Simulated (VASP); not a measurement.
# VSi₃₁C₃₂: excited state by fixed occupations

VSi₃₁C₃₂, defect, 64 atoms in the cell. PBE, excited states by fixed occupations; PAW potentials Si, C, V_sv (PBE set).

Electron moved: highest filled to lowest empty minority-spin level, shared evenly among levels of one energy; Spin moment (muB): 1.

## Input

INCAR.step1:
```
SYSTEM = VSi31C32
PREC = Accurate
ENCUT = 450
EDIFF = 1E-6
NELM = 200
ALGO = Normal
ISMEAR = 0
SIGMA = 0.01
LREAL = Auto
LASPH = .True.
LMAXMIX = 4
LORBIT = 11
LWAVE = .True.
LCHARG = .False.
GGA = PE
ISYM = 0
ISPIN = 2
MAGMOM = 0.0156 0.0156 0.0156 0.0156 0.0156 0.0156 0.0156 0.0156 0.0156 0.0156 0.0156 0.0156 0.0156 0.0156 0.0156 0.0156 0.0156 0.0156 0.0156 0.0156 0.0156 0.0156 0.0156 0.0156 0.0156 0.0156 0.0156 0.0156 0.0156 0.0156 0.0156 0.0156 0.0156 0.0156 0.0156 0.0156 0.0156 0.0156 0.0156 0.0156 0.0156 0.0156 0.0156 0.0156 0.0156 0.0156 0.0156 0.0156 0.0156 0.0156 0.0156 0.0156 0.0156 0.0156 0.0156 0.0156 0.0156 0.0156 0.0156 0.0156 0.0156 0.0156 0.0156 0.0156
NBANDS = 156
IBRION = 2
NSW = 80
EDIFFG = -0.01
NUPDOWN = 1
```

INCAR.step2, as INCAR.step1 but for:
```
- EDIFF = 1E-6
- ALGO = Normal
- ISMEAR = 0
- IBRION = 2
- NSW = 80
- EDIFFG = -0.01
- NUPDOWN = 1
+ EDIFF = 1E-5
+ ALGO = All
+ ISMEAR = -2
+ ISTART = 1
+ LDIAG = .False.
+ FERWE = 133*1 23*0
+ FERDO = 131*1 1*0 3*0.333333 21*0
```

INCAR.step3, as INCAR.step2 but for:
```
+ IBRION = 2
+ NSW = 40
+ EDIFFG = -0.03
+ POTIM = 0.2
```

INCAR.step4, as INCAR.step3 but for:
```
- EDIFF = 1E-5
- ALGO = All
- ISMEAR = -2
- LWAVE = .True.
- ISTART = 1
- LDIAG = .False.
- IBRION = 2
- NSW = 40
- EDIFFG = -0.03
- POTIM = 0.2
- FERWE = 133*1 23*0
- FERDO = 131*1 1*0 3*0.333333 21*0
+ EDIFF = 1E-6
+ ALGO = Normal
+ ISMEAR = 0
+ LWAVE = .False.
+ NUPDOWN = 1
```

KPOINTS:
```
k-points
0
Gamma
  1 1 1
```

POSCAR.step1:
```
VSi31C32
1.0
    8.7600000000      0.0000000000      0.0000000000
    0.0000000000      8.7600000000      0.0000000000
    0.0000000000      0.0000000000      8.7600000000
Si C V
31 32 1
Direct
    0.0012866000      0.2494646600      0.2491751200
    0.2509911600      0.0011288500      0.2511264700
    0.2490985200      0.2499337800      0.0011765500
   -0.0007489000     -0.0008554000      0.5009454700
    0.0017835000      0.2486848500      0.7470347400
    0.2483443900     -0.0011557700      0.7498428300
    0.2507030200      0.2498327600      0.4992005300
    0.0001750800      0.4989019700     -0.0000535600
   -0.0007323800      0.7530597500      0.2509324100
    0.2490467900      0.4988619500      0.2494998000
    0.2481222900      0.7491661000     -0.0008427300
    0.0010090500      0.4995130100      0.4990975500
   -0.0015302100      0.7486568100      0.7499242500
    0.2497544200      0.5012948100      0.7492818100
    0.2512091100      0.7502935200      0.4999947100
    0.4977074200     -0.0014726700      0.0008463800
    0.5015956800      0.2502356700      0.2508704600
    0.7495345600     -0.0004239200      0.2492431900
    0.7511126700      0.2503913200     -0.0002673200
    0.4996251200      0.0006352800      0.5003688500
    0.4990501800      0.2519588900      0.7502934100
    0.7500119600      0.0016864000      0.7511689700
    0.7498995800      0.2506118600      0.4987785600
    0.4992684400      0.4974197100      0.0013931100
    0.4978328600      0.7507777100      0.2490517400
    0.7488824500      0.4997773600      0.2503041200
    0.7506987500      0.7520224100      0.0004093800
    0.5010059300      0.4993167900      0.5008147500
    0.5001749600      0.7494712500      0.7498904300
    0.7499291600      0.5002181700      0.7504582100
    0.7494190700      0.7491543700      0.5008532800
    0.1230633000      0.1242942800      0.1267723900
    0.1219095900      0.3742088400      0.3757850700
    0.3731160700      0.1279659200      0.3720452000
    0.3766399100      0.3767777900      0.1260460600
    0.1247470500      0.1254077400      0.6239757400
    0.1259238900      0.3737216200      0.8746873600
    0.3761372700      0.1237279600      0.8745841700
    0.3751875200      0.3734682800      0.6263291900
    0.1253890100      0.6232698700      0.1249463800
    0.1241149100      0.8742493600      0.3750876100
    0.3741898500      0.6261010400      0.3741956000
    0.3761206700      0.8749500500      0.1259769000
    0.1243820400      0.6244231900      0.6236844000
    0.1256597900      0.8760705400      0.8774191700
    0.3764732000      0.6252851400      0.8747591700
    0.3754437300      0.8749683400      0.6266706400
    0.6260775600      0.1240447900      0.1242150300
    0.6265608200      0.3753516900      0.3747354300
    0.8763542700      0.1245575400      0.3746806200
    0.8744735500      0.3727606500      0.1259865900
    0.6236197700      0.1243508100      0.6241508300
    0.6258299000      0.3749217100      0.8750176000
    0.8730828100      0.1249001900      0.8733146900
    0.8753506800      0.3754186300      0.6249801400
    0.6273323600      0.6256024300      0.1256801600
    0.6251624600      0.8747799600      0.3761026500
    0.8762573600      0.6235146600      0.3762037600
    0.8755865600      0.8760966900      0.1255321700
    0.6235796000      0.6236610500      0.6270828700
    0.6252881600      0.8733821300      0.8753974100
    0.8745866200      0.6228956500      0.8723856300
    0.8731704700      0.8753102700      0.6249451200
   -0.0002844300      0.0003249800      0.0006862200
```

Commands (each step's output is kept before the next begins):
```
cat potpaw_PBE.64/Si/POTCAR potpaw_PBE.64/C/POTCAR potpaw_PBE.64/V_sv/POTCAR > POTCAR
cp INCAR.step1 INCAR
cp POSCAR.step1 POSCAR
mpirun -np 4 vasp_gam > vasp.out
cp CONTCAR POSCAR
cp INCAR.step2 INCAR
mpirun -np 4 vasp_gam > vasp.out
cp INCAR.step3 INCAR
mpirun -np 4 vasp_gam > vasp.out
cp CONTCAR POSCAR
rm WAVECAR CHG
cp INCAR.step4 INCAR
mpirun -np 4 vasp_gam > vasp.out
```

## Result

- Vertical excitation (eV): 1.46
- Zero-phonon line (eV): 1.42
- Vertical emission (eV): 1.39

Limits: The levels moved can belong to the host crystal rather than to the defect; other total spins weren't compared; the defect repeats every 8.8 Å, so neighbours still act on it; the other spin has levels only 0.1 eV apart, so lower excitations exist.

VASP 6.6.1 took 2612 s on 4 cores (Intel Xeon Platinum 8259CL @ 2.50GHz (Skylake/Cascade Lake)), a shared host.
